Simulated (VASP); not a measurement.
Computed with HSE06 screened hybrid, VASP's PBE PAW potentials (set 64) (plane waves; VASP 6.6.1).

VASP input:

File POSCAR:
```
Ga37N36
1
    4.8683178927    -8.4321738171     0.0000000000
    4.8683178927     8.4321738171     0.0000000000
    0.0000000000     0.0000000000    10.5562839806
Ga N
37 36
Direct
  0.2189371171   0.1074378854   0.2427612364
  0.1117212784   0.2226680713   0.9957532371
  0.2085685208   0.0899521682   0.7523226617
  0.1287072172   0.2308055969   0.5011527057
  0.2192060223   0.4446018252   0.2433769604
  0.1127924351   0.5585526855   0.9989102282
  0.2101819636   0.4517539099   0.7521361953
  0.1096162047   0.5568388210   0.4996273607
  0.2250761103   0.7790663465   0.2505917794
  0.1125740373   0.8871981290   0.9989219557
  0.2232943643   0.7781799210   0.7456354784
  0.1096016893   0.8854386304   0.4997783594
  0.5596016637   0.1096195939   0.2467726801
  0.4455112595   0.2204385172   0.0032953060
  0.5537546190   0.1080980967   0.7492935546
  0.4363615837   0.2042292780   0.4811438171
  0.5577240123   0.4452099474   0.2460705239
  0.4454294765   0.5597390218   0.0038702196
  0.5711716788   0.4544935102   0.7836092393
  0.4368191030   0.5629080929   0.4835683302
  0.5595411726   0.7825751568   0.2476188063
  0.4458499242   0.8899331849   0.9966682446
  0.5549852352   0.7808036757   0.7498695058
  0.4475095635   0.8898554014   0.5035273466
  0.8935411043   0.1133457015   0.2522319042
  0.7798699884   0.2238357602   0.0011569687
  0.8816414211   0.1080101825   0.7527856604
  0.7819666591   0.2223067867   0.4996483551
  0.8916200470   0.4452926994   0.2534804179
  0.7904435049   0.5620896585   0.0094648709
  0.8828171794   0.4428368850   0.7511657755
  0.7716450189   0.5520751657   0.5014876709
  0.8915015304   0.7789470884   0.2537501413
  0.7802131029   0.8900070175   0.0018795945
  0.8823112956   0.7738974036   0.7513886526
  0.7818996934   0.8924213241   0.4996536755
  0.3793351217   0.3533698610   0.6383896696
  0.2117934557   0.0975871686   0.4254173329
  0.1121766649   0.2227368922   0.1825539354
  0.2241422338   0.1103363384   0.9388850402
  0.1027705121   0.2180781415   0.6971490081
  0.2126170269   0.4473729385   0.4262549968
  0.1108417638   0.5587534846   0.1854203402
  0.2245096545   0.4472154763   0.9387784418
  0.0980609741   0.5554869075   0.6872172075
  0.2251564643   0.7789954127   0.4387725384
  0.1105697199   0.8847156412   0.1853537145
  0.2243411059   0.7787910371   0.9342508538
  0.0969639433   0.8744826840   0.6872994106
  0.5630839836   0.1076020963   0.4318003545
  0.4450351092   0.2198181214   0.1903497760
  0.5582993619   0.1139385803   0.9382643002
  0.4056728734   0.1451572389   0.6615986489
  0.5560418992   0.4436322172   0.4324449037
  0.4450955514   0.5581524881   0.1907374166
  0.5664764528   0.4508991328   0.9667309247
  0.4099732203   0.5928657949   0.6644586121
  0.5626367232   0.7866949185   0.4326343619
  0.4452158556   0.8888598470   0.1842140393
  0.5589193414   0.7790986285   0.9388601521
  0.4469799464   0.8902711306   0.6909303051
  0.8987499204   0.1158264488   0.4405243031
  0.7822978073   0.2244552104   0.1883736347
  0.8876644693   0.1106853030   0.9398967478
  0.7756097802   0.2222152195   0.6883153010
  0.8868969842   0.4450330327   0.4404486716
  0.7836663579   0.5582659800   0.1940819867
  0.8907172117   0.4451398891   0.9389358559
  0.7738840089   0.5541088207   0.6919558676
  0.8867921818   0.7744910091   0.4406041210
  0.7822854102   0.8908389045   0.1889896731
  0.8905545784   0.7791935287   0.9390939184
  0.7762385325   0.8881103352   0.6883172143
```

### INCAR
```
AEXX = 0.25
ALGO = Normal
EDIFF = 1E-5
ENCUT = 400
GGA = PE
HFSCREEN = 0.2
ISIF = 0
ISMEAR = 0
ISYM = 0
LASPH = .True.
LCHARG = .False.
LHFCALC = .True.
LMAXMIX = 4
LREAL = Auto
LWAVE = .False.
NELECT = 294.0
NELM = 50
NELMIN = 4
PREC = Normal
PRECFOCK = Fast
SIGMA = 0.05
SYSTEM = Ga37N36
```

File KPOINTS:
```
Automatic mesh
0
Gamma
1 1 1
0 0 0
```

POTCAR, in this order: Ga N (PBE.64 set). Program: vasp_gam. Read from the step before: WAVECAR.

The resulting files:

OUTCAR:
```
 ion  position               nearest neighbor table
   1  0.219  0.107  0.243-  38 1.93  47 1.97  39 1.98  51 1.99  16 3.12  14 3.17  10 3.17  33 3.20
                            25 3.20   2 3.21   9 3.23   4 3.27   5 3.28  17 3.29  12 3.30  13 3.31
   2  0.112  0.223  0.996-  39 1.97  64 1.98  44 1.99  40 1.99   1 3.21   5 3.21  27 3.22   7 3.22
                             3 3.22  34 3.23  26 3.24  14 3.26   6 3.27  18 3.27  10 3.27  25 3.27
   3  0.209  0.090  0.752-  49 1.94  53 1.96  40 1.98  41 2.06  37 2.55  11 3.11  10 3.11  35 3.13
                            12 3.18   2 3.22   4 3.25  27 3.27  15 3.28  14 3.32
   4  0.129  0.231  0.501-  42 2.00  38 2.01  62 2.04  41 2.08  37 2.56  20 3.13  16 3.14   7 3.25
                             3 3.25   5 3.27   8 3.27   1 3.27  12 3.27  25 3.29  28 3.34  36 3.34
   5  0.219  0.445  0.243-  42 1.93  43 1.97  39 1.98  55 1.98  20 3.13  18 3.17   6 3.18  29 3.19
                            25 3.20   2 3.21   9 3.23   4 3.27   1 3.28   8 3.29  17 3.29  21 3.30
   6  0.113  0.559  0.999-  43 1.97  68 1.98  48 1.98  44 1.99   7 3.12  30 3.16   5 3.18  10 3.20
                            18 3.23  22 3.23   9 3.24  26 3.25  11 3.25  31 3.26   2 3.27  29 3.27
   7  0.210  0.452  0.752-  45 1.95  57 1.96  44 1.98  41 2.06  37 2.58  11 3.12   6 3.12  31 3.14
                             8 3.18   2 3.22   4 3.25  27 3.28  23 3.28  18 3.32
   8  0.110  0.557  0.500-  42 1.95  66 1.98  46 1.98  45 1.98  20 3.16   7 3.18  29 3.18  11 3.20
                            12 3.20  28 3.22   9 3.23  24 3.27  32 3.27   4 3.27  31 3.27   5 3.29
   9  0.225  0.779  0.251-  47 1.98  43 1.98  59 1.98  46 1.99  12 3.23   1 3.23   8 3.23   5 3.23
                            13 3.24  21 3.24   6 3.24  10 3.24  33 3.25  29 3.25  24 3.26  22 3.26
  10  0.113  0.887  0.999-  47 1.97  72 1.98  48 1.98  40 1.99   3 3.11  30 3.15   1 3.17   6 3.20
                            22 3.23   9 3.24  14 3.24  34 3.25  11 3.25  35 3.26   2 3.27  33 3.27
  11  0.223  0.778  0.746-  61 1.97  45 1.98  49 1.98  48 1.99   3 3.11   7 3.12  24 3.18  12 3.19
                             8 3.20  15 3.22  23 3.22  22 3.25   6 3.25  10 3.25  31 3.29  35 3.30
  12  0.110  0.885  0.500-  38 1.95  70 1.98  46 1.98  49 1.98  16 3.15   3 3.18  33 3.18  11 3.19
                             8 3.20  36 3.23   9 3.23  32 3.27  24 3.27   4 3.27  35 3.28   1 3.30
  13  0.560  0.110  0.247-  50 1.95  59 1.98  63 1.98  51 1.99  16 3.08  21 3.18  26 3.19  14 3.19
                            22 3.23  25 3.23   9 3.24  29 3.25  28 3.26  17 3.28  24 3.28   1 3.31
  14  0.446  0.220  0.003-  52 1.97  51 1.97  56 1.98  40 1.99  19 3.05   1 3.17  17 3.19  13 3.19
                            22 3.22  26 3.24  10 3.24   2 3.26  15 3.26  18 3.30   3 3.32  30 3.34
  15  0.554  0.108  0.749-  53 1.89  61 1.94  65 1.98  52 2.00  24 3.18  23 3.19  27 3.19  22 3.19
                            11 3.22  31 3.23  28 3.26  14 3.26  26 3.27   3 3.28  19 3.31  16 3.36
  16  0.436  0.204  0.481-  50 1.96  53 1.97  38 1.98  54 2.08  37 2.45  13 3.08   1 3.12  24 3.13
                             4 3.14  12 3.15  17 3.21  28 3.29  32 3.33  15 3.36
  17  0.558  0.445  0.246-  54 1.97  67 1.98  51 1.99  55 1.99  30 3.18  14 3.19  18 3.19  16 3.21
                            20 3.21  32 3.24  33 3.25  29 3.25  21 3.28  13 3.28   5 3.29   1 3.29
  18  0.445  0.560  0.004-  55 1.97  60 1.97  56 1.98  44 1.99  19 3.03   5 3.17  21 3.19  17 3.19
                            22 3.21   6 3.23  34 3.24  23 3.27   2 3.27  14 3.30   7 3.32  30 3.35
  19  0.571  0.454  0.784-  56 1.93  69 1.96  37 2.23  30 3.02  18 3.03  14 3.05  35 3.09  31 3.11
                            23 3.28  15 3.31
  20  0.437  0.563  0.484-  58 1.97  57 1.97  42 1.99  54 2.08  37 2.45  21 3.11   4 3.13   5 3.13
...
```

File OSZICAR:
```
       N       E                     dE             d eps       ncg     rms          rms(c)
DAV:   1    -0.508522914401E+03   -0.50852E+03   -0.22854E+01   372   0.125E+01    0.960E+00
DAV:   2    -0.508691908384E+03   -0.16899E+00   -0.81388E-01   438   0.160E+00    0.661E+00
DAV:   3    -0.508642002070E+03    0.49906E-01   -0.27457E-02   438   0.444E-01    0.385E+00
DAV:   4    -0.508621017627E+03    0.20984E-01   -0.17583E-02   438   0.256E-01    0.217E+00
DAV:   5    -0.508614632365E+03    0.63853E-02   -0.41974E-03   438   0.120E-01    0.121E+00
DAV:   6    -0.508612336735E+03    0.22956E-02   -0.11651E-03   420   0.761E-02    0.672E-01
DAV:   7    -0.508611566958E+03    0.76978E-03   -0.36522E-04   429   0.470E-02    0.374E-01
DAV:   8    -0.508611314181E+03    0.25278E-03   -0.12883E-04   432   0.290E-02    0.207E-01
DAV:   9    -0.508611236447E+03    0.77734E-04   -0.46323E-05   366   0.164E-02    0.114E-01
DAV:  10    -0.508611214497E+03    0.21950E-04   -0.14617E-05   231   0.894E-03    0.626E-02
DAV:  11    -0.508611209789E+03    0.47078E-05   -0.65003E-06   231   0.507E-03
   1 F= -.50861121E+03 E0= -.50861121E+03  d E =-.167270E-10
```

File OUTCAR:
```
------------------------ aborting loop because EDIFF is reached ----------------------------------------
  volume of cell :      866.68
      direct lattice vectors                 reciprocal lattice vectors
     4.868317893 -8.432173817  0.000000000     0.102704879 -0.059296690  0.000000000
     4.868317893  8.432173817  0.000000000     0.102704879  0.059296690  0.000000000
     0.000000000  0.000000000 10.556283981     0.000000000  0.000000000  0.094730305
  FREE ENERGIE OF THE ION-ELECTRON SYSTEM (eV)
  ---------------------------------------------------
  free  energy   TOTEN  =      -508.6112097895 eV

  energy  without entropy=     -508.6112097894  energy(sigma->0) =     -508.61120979

  exchange ACFDT corr.  =         0.00000000  see jH, gK, PRB 81, 115126
```
(Selected blocks of OUTCAR.)

**OUTCAR**
```
 val. band max:        4.8427233946   @ k =   0.0000   0.0000   0.0000

 cond. band min:       6.6962644607   @ k =   0.0000   0.0000   0.0000


 Fermi energy:         5.0731897532

 k-point     1 :       0.0000    0.0000    0.0000
  band No.  band energies     occupation
      1     -15.2524      2.00000
      2     -14.3228      2.00000
      3     -14.3039      2.00000
      4     -13.9724      2.00000
      5     -13.9310      2.00000
      6     -13.8957      2.00000
      7     -13.8505      2.00000
      8     -13.8462      2.00000
      9     -13.7930      2.00000
     10     -13.2658      2.00000
     11     -13.2109      2.00000
     12     -13.2010      2.00000
     13     -13.1910      2.00000
     14     -13.1865      2.00000
     15     -13.1651      2.00000
     16     -13.1497      2.00000
     17     -13.1353      2.00000
     18     -13.0913      2.00000
     19     -13.0502      2.00000
     20     -13.0461      2.00000
     21     -12.9108      2.00000
     22     -12.7905      2.00000
     23     -12.5139      2.00000
     24     -12.4937      2.00000
     25     -12.4471      2.00000
     26     -12.4364      2.00000
     27     -12.3195      2.00000
     28     -12.2852      2.00000
     29     -12.2717      2.00000
     30     -12.2627      2.00000
     31     -12.2427      2.00000
     32     -12.2309      2.00000
     33     -12.1962      2.00000
     34     -12.1525      2.00000
     35     -11.7865      2.00000
     36     -11.6233      2.00000
     37      -5.4882      2.00000
     38      -5.0064      2.00000
     39      -4.7000      2.00000
     40      -4.6124      2.00000
     41      -4.5907      2.00000
     42      -4.5426      2.00000
     43      -4.4489      2.00000
     44      -4.4110      2.00000
     45      -4.3886      2.00000
     46      -4.3459      2.00000
     47      -4.3065      2.00000
     48      -4.2193      2.00000
     49      -4.1353      2.00000
     50      -4.0771      2.00000
     51      -4.0197      2.00000
...
```

This is a single-point run: the atoms and cell were held fixed, and the SCF loop converged. The highest filled level, printed as the valence band maximum, belongs to the defect, so its distance to the lowest empty level is not GaN's band gap. The cell is charged, with a uniform compensating background. The supercell is sampled at Γ alone, which is coarse: total energies, pressure and levels can be off, energies of defects by several tenths of an eV.

The cell is a supercell with a defect, built from GaN (wurtzite): Ga_i, charge -3. The cell's shape comes from a PBE relaxation. The run is not spin-polarised, so no state with unpaired spins was tried.
